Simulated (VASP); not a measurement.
Level of theory: PBE GGA, VASP's PBE PAW potentials (set 64) (plane waves; VASP).

Input for VASP

### KPOINTS
```
Automatic mesh
0
Gamma
 15 15 15
```

**INCAR**
```
SYSTEM=V
PREC=Accurate; ENCUT=400; LREAL=.FALSE.
LASPH=.TRUE.
EDIFF=1E-6; NELM=100; ALGO=All
LMAXMIX=4
ISMEAR=1; SIGMA=0.1
GGA=PE
ISIF=2
LWAVE=.FALSE.; LCHARG=.FALSE.
```

### POSCAR
```
V
1
   -1.5464830000     1.5425200000     1.5024300000
    1.5464830000    -1.5425200000     1.5024300000
    1.5464830000     1.5425200000    -1.5024300000
V
1
Direct
  0.0000000000   0.0000000000   0.0000000000
```

POTCAR, in this order: V_sv (PBE.64 set). Program: vasp_std.

Output of the run:

File OSZICAR:
```
       N       E                     dE             d eps       ncg     rms           ort
DAV:   1     0.703447045448E+02    0.70345E+02   -0.69828E+03  5120   0.132E+03
DAV:   2    -0.918987174554E+01   -0.79535E+02   -0.77810E+02  5120   0.328E+02
DAV:   3    -0.104593651026E+02   -0.12695E+01   -0.12476E+01  5120   0.480E+01
DAV:   4    -0.104675952351E+02   -0.82301E-02   -0.81433E-02  5120   0.394E+00
DAV:   5    -0.104676676733E+02   -0.72438E-04   -0.72440E-04  5120   0.385E-01
SDA:   6    -0.633473726549E+01    0.41329E+01   -0.72440E-04  5120   0.170E+02   0.000E+00
CGA:   7    -0.843457792537E+01   -0.20998E+01   -0.20426E+01  5120   0.213E+01  -0.124E+00
CGA:   8    -0.879159350318E+01   -0.35702E+00   -0.35481E+00  5120   0.578E+00  -0.423E-01
CGA:   9    -0.890232913236E+01   -0.11074E+00   -0.11078E+00  5120   0.139E+00  -0.436E-02
CGA:  10    -0.894331968016E+01   -0.40991E-01   -0.41126E-01  5120   0.650E-01  -0.926E-03
CGA:  11    -0.895679998131E+01   -0.13480E-01   -0.13479E-01  5120   0.153E-01   0.127E-03
CGA:  12    -0.896016607409E+01   -0.33661E-02   -0.33663E-02  5120   0.311E-02  -0.338E-04
CGA:  13    -0.896091695742E+01   -0.75088E-03   -0.75089E-03  5120   0.739E-03  -0.652E-07
CGA:  14    -0.896110174672E+01   -0.18479E-03   -0.18460E-03  5120   0.132E-03   0.443E-05
CGA:  15    -0.896113375438E+01   -0.32008E-04   -0.32006E-04  5120   0.222E-04   0.111E-06
CGA:  16    -0.896113893008E+01   -0.51757E-05   -0.51534E-05  5120   0.406E-05   0.131E-05
CGA:  17    -0.896114021746E+01   -0.12874E-05   -0.13120E-05  5120   0.105E-05  -0.276E-06
CGA:  18    -0.896114056225E+01   -0.34478E-06   -0.37756E-06  5120   0.337E-06  -0.204E-06
   1 F= -.89611406E+01 E0= -.89614601E+01  d E =0.958652E-03
```

OUTCAR:
```
------------------------ aborting loop because EDIFF is reached ----------------------------------------
  FORCE on cell =-STRESS in cart. coord.  units (eV):
  Direction    XX          YY          ZZ          XY          YZ          ZX
  --------------------------------------------------------------------------------------
  Total       -1.1577948     -1.1255343     -0.8475046      0.0000000      0.0000000      0.0000000
  in kB     -129.3933555   -125.7879732    -94.7158012      0.0000000      0.0000000      0.0000000
  external PRESSURE =    -116.6323767 kB  Pullay stress =       0.0000000 kB
  volume of cell :       14.34
      direct lattice vectors                 reciprocal lattice vectors
    -1.546483000  1.542520000  1.502430000     0.000000000  0.324144906  0.332794207
     1.546483000 -1.542520000  1.502430000     0.323314256  0.000000000  0.332794207
     1.546483000  1.542520000 -1.502430000     0.323314256  0.324144906  0.000000000
 POSITION                                       TOTAL-FORCE (eV/Angst)
 -----------------------------------------------------------------------------------
      0.00000      0.00000      0.00000         0.000000     -0.000000     -0.000000
 -----------------------------------------------------------------------------------
    total drift:                                0.000000     -0.000000      0.000000
  FREE ENERGIE OF THE ION-ELECTRON SYSTEM (eV)
  ---------------------------------------------------
  free  energy   TOTEN  =        -8.9611405622 eV

  energy  without entropy=       -8.9620992138  energy(sigma->0) =       -8.96146011
```
(Selected blocks of OUTCAR.)

The compound is V in the bcc structure. The cell was not relaxed at this level: its lattice is strained from cubic to orthorhombic (Immm), with the one atom on its ideal site. The run is one of a series of settings (ALGO = All against the base run), some of them coarse on purpose. The run is not spin-polarised, so no magnetic state was tried.
